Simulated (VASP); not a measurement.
Level of theory: PBE GGA, VASP's PBE PAW potentials (set 64) (plane waves; VASP).

VASP input:

**POSCAR**
```
W
1.0
 -1.6145273923   1.6145273923   1.6145273923
  1.6145273923  -1.6145273923   1.6145273923
  1.6145273923   1.6145273923  -1.6145273923
W
1
Cartesian
  0.0000000000   0.0000000000   0.0000000000
```

File KPOINTS:
```
Automatic mesh
0
Gamma
14 14 14
0 0 0
```

### INCAR
```
! general
SYSTEM  = W
PREC    = Accurate
ENCUT   = 400
LREAL   = .FALSE.
LASPH   = .TRUE.

! electronic loop
EDIFF   = 1E-8
NELM    = 100
ALGO    = Normal
LMAXMIX = 6

! smearing
ISMEAR  = 1
SIGMA   = 0.1

! functional
GGA     = PE

! ions
IBRION  = 1
NSW     = 30
ISIF    = 2
EDIFFG  = -0.001

! output
LWAVE   = .FALSE.
LCHARG  = .FALSE.
```

POTCAR, in this order: W_sv (PBE.64 set). Program: vasp_std.

The run wrote:

OSZICAR:
```
       N       E                     dE             d eps       ncg     rms          rms(c)
DAV:   1     0.660658612037E+02    0.66066E+02   -0.68688E+03  2307   0.120E+03
DAV:   2    -0.122575571303E+02   -0.78323E+02   -0.75459E+02  2438   0.294E+02
DAV:   3    -0.135899678580E+02   -0.13324E+01   -0.13175E+01  2639   0.392E+01
DAV:   4    -0.135971848934E+02   -0.72170E-02   -0.72161E-02  2458   0.309E+00
DAV:   5    -0.135972435936E+02   -0.58700E-04   -0.58701E-04  2603   0.285E-01    0.187E+01
DAV:   6    -0.130636926374E+02    0.53355E+00   -0.66454E-01  2432   0.106E+01    0.704E+00
DAV:   7    -0.129290772056E+02    0.13462E+00   -0.33144E-01  2492   0.702E+00    0.782E-01
DAV:   8    -0.129243707677E+02    0.47064E-02   -0.35551E-03  2381   0.841E-01    0.111E-01
DAV:   9    -0.129243817994E+02   -0.11032E-04   -0.89204E-05  2602   0.117E-01    0.561E-02
DAV:  10    -0.129243803252E+02    0.14742E-05   -0.11729E-05  2459   0.492E-02    0.143E-02
DAV:  11    -0.129243809125E+02   -0.58727E-06   -0.25621E-07  2525   0.539E-03    0.578E-04
DAV:  12    -0.129243807821E+02    0.13035E-06   -0.11485E-08  1965   0.112E-03    0.133E-04
DAV:  13    -0.129243807855E+02   -0.33781E-08   -0.31763E-10  1258   0.258E-04
   1 F= -.12924381E+02 E0= -.12924442E+02  d E =-.129244E+02
```

File OUTCAR:
```
------------------------ aborting loop because EDIFF is reached ----------------------------------------
  FORCE on cell =-STRESS in cart. coord.  units (eV):
  Direction    XX          YY          ZZ          XY          YZ          ZX
  --------------------------------------------------------------------------------------
  Total       -1.1673858     -1.1673858     -1.1673858      0.0000000     -0.0000000      0.0000000
  in kB     -111.1037600   -111.1037600   -111.1037600      0.0000000     -0.0000000      0.0000000
  external PRESSURE =    -111.1037600 kB  Pullay stress =       0.0000000 kB
  volume of cell :       16.83
      direct lattice vectors                 reciprocal lattice vectors
    -1.614527392  1.614527392  1.614527392     0.000000000  0.309688149  0.309688149
     1.614527392 -1.614527392  1.614527392     0.309688149  0.000000000  0.309688149
     1.614527392  1.614527392 -1.614527392     0.309688149  0.309688149  0.000000000
 POSITION                                       TOTAL-FORCE (eV/Angst)
 -----------------------------------------------------------------------------------
      0.00000      0.00000      0.00000         0.000000     -0.000000      0.000000
 -----------------------------------------------------------------------------------
    total drift:                                0.000000     -0.000000      0.000000
  FREE ENERGIE OF THE ION-ELECTRON SYSTEM (eV)
  ---------------------------------------------------
  free  energy   TOTEN  =       -12.9243807855 eV

  energy  without entropy=      -12.9245647946  energy(sigma->0) =      -12.92444212

 reached required accuracy - stopping structural energy minimisation
```
(Selected blocks of OUTCAR.)

**OUTCAR**
```
 val. band max:       10.6642580103   @ k =  -0.4286   0.5000   0.2857

 cond. band min:      10.7091181569   @ k =   0.5000   0.5000   0.2857


 Fermi energy:        10.6797281745

 k-point     1 :       0.0000    0.0000    0.0000
  band No.  band energies     occupation
      1     -63.6957      2.00000
      2     -27.3347      2.00000
      3     -27.3347      2.00000
      4     -27.3347      2.00000
      5       1.2920      2.00000
      6       9.4491      2.00000
      7       9.4492      2.00000
      8       9.4492      2.00000
      9      12.7024      0.00000
     10      12.7024      0.00000
     11      24.9710      0.00000

 k-point     2 :       0.0714    0.0000    0.0000
  band No.  band energies     occupation
      1     -63.6907      2.00000
      2     -27.3904      2.00000
      3     -27.3524      2.00000
      4     -27.3349      2.00000
      5       1.5211      2.00000
      6       9.3133      2.00000
      7       9.4168      2.00000
      8       9.6689      2.00000
      9      12.4956     -0.00000
     10      12.7053      0.00000
     11      25.1575      0.00000

 k-point     3 :       0.1429    0.0000    0.0000
  band No.  band energies     occupation
      1     -63.6765      2.00000
      2     -27.5443      2.00000
      3     -27.4016      2.00000
      4     -27.3354      2.00000
      5       2.1693      2.00000
      6       8.9549      2.00000
      7       9.2611      2.00000
      8      10.3162      2.00000
      9      12.1397     -0.00000
     10      12.7299      0.00000
     11      25.5316      0.00000

 k-point     4 :       0.2143    0.0000    0.0000
  band No.  band energies     occupation
      1     -63.6561      2.00000
      2     -27.7611      2.00000
      3     -27.4720      2.00000
      4     -27.3361      2.00000
      5       3.1016      2.00000
      6       8.4855      2.00000
      7       8.9656      2.00000
      8      11.3532     -0.00000
      9      12.0422     -0.00000
...
```

Unless said otherwise, spin-orbit coupling is left out, though it shifts the bands of the heavy elements here.

The compound is W in the bcc structure. This cell is one point of a volume scan, at 1.04 of the reference volume.
